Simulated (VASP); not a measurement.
Input:

```cif
data_CsI
_chemical_formula_sum 'Cs1 I1'
_space_group_name_H-M_alt 'P 1'
_space_group_IT_number 1
_cell_length_a 4.63981
_cell_length_b 4.63981
_cell_length_c 4.63981
_cell_angle_alpha 90.000
_cell_angle_beta 90.000
_cell_angle_gamma 90.000
loop_
_space_group_symop_operation_xyz
  'x, y, z'
loop_
_atom_site_label
_atom_site_type_symbol
_atom_site_fract_x
_atom_site_fract_y
_atom_site_fract_z
_atom_site_occupancy
Cs1 Cs 0.00000 0.00000 0.00000 1
I1 I 0.50000 0.50000 0.50000 1
```

Method: HSE06 screened hybrid, VASP's PBE PAW potentials (set 64) (plane waves; VASP). Settings: 520 eV cut-off, 4×4×4 Γ-centred mesh, Gaussian smearing of 0.050 eV, potentials Cs_sv I.

Q: Give the energy at these volumes per atom, relative to the lowest: 46.37, 47.90, 49.43, 50.95, 52.48 Å³.

A: 8.9, 2.7, 0.0, 0.5, 3.8 meV/atom. A third-order Birch-Murnaghan fit gives B0 = 10.4 GPa.

The compound is CsI in the CsCl type structure. It was relaxed first. The cell's shape comes from a PBE relaxation.
